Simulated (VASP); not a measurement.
Write the native input for VASP 6.6.1 that does the following.

* Task: vibrations by finite differences
* Functional: PBE
* Dispersion: D3(BJ)
* Potentials or basis: VASP PAW PBE potentials, release 64 (Mo_sv, N)
* Cutoff: 520 eV
* k mesh: 12 × 12 × 12
* Occupations: gaussian, width 0.02 eV
* Spin: no spin polarisation
* Ions in elastic constants: relaxed
* Further INCAR settings: ALGO = Normal; EDIFF = 1e-08; IBRION = 6; POTIM = 0.015; NSW = 1; ISIF = 3

The structure of MoN2 lies in POSCAR:

```
MoN2                                    
1.0
    1.5395790194      0.8888763577      3.8419234661
   -1.5395790194      0.8888763577      3.8419234661
    0.0000000000     -1.7777527232      3.8419234656
  Mo              N             
     1     2
Direct
     0.0076237304379524    0.0076237304379524    0.0076237304381797
     0.2373819798643379    0.2373819798643379    0.2373819798646007
     0.4149942896977135    0.4149942896977135    0.4149942896972304
```

The cell was built by a generator and isn't the measured one.

The input as run:

INCAR

```
SYSTEM = MoN2
PREC = Accurate
ENCUT = 520
EDIFF = 1E-8
ISMEAR = 0
SIGMA = 0.02
LREAL = .FALSE.
LASPH = .TRUE.
NELM = 80
ALGO = Normal
ISIF = 3
LWAVE = .FALSE.
LCHARG = .FALSE.
GGA = PE
IVDW = 12
IBRION = 6
NFREE = 2
POTIM = 0.015
NSW = 1
KPAR = 4
```

KPOINTS

```
regular mesh
0
G
  12 12 12
  0 0 0
```

Potentials or basis: VASP PAW PBE potentials, release 64 (Mo_sv, N).

Launch:

```bash
$ cat potpaw_PBE.64/Mo_sv/POTCAR potpaw_PBE.64/N/POTCAR > POTCAR
$ mpirun -np 4 vasp_std > vasp.out
```

Results of the run:

| Item | Value |
| --- | --- |
| Voigt bulk modulus | 169 GPa |
| Highest phonon frequency at Γ | 612 cm⁻¹ |
| Dispersion energy per atom | -0.304 eV |

Caveat: the elastic tensor has a negative eigenvalue, so either the cell is unstable as it stands or the mesh is too thin; pairwise dispersion overbinds metals, which lowers pressure and volume.

It took 20 min on 4 MPI ranks on Intel(R) Xeon(R) Platinum 8375C CPU @ 2.90GHz (Ice Lake), on a shared host, peak memory 0.8 GiB a rank.
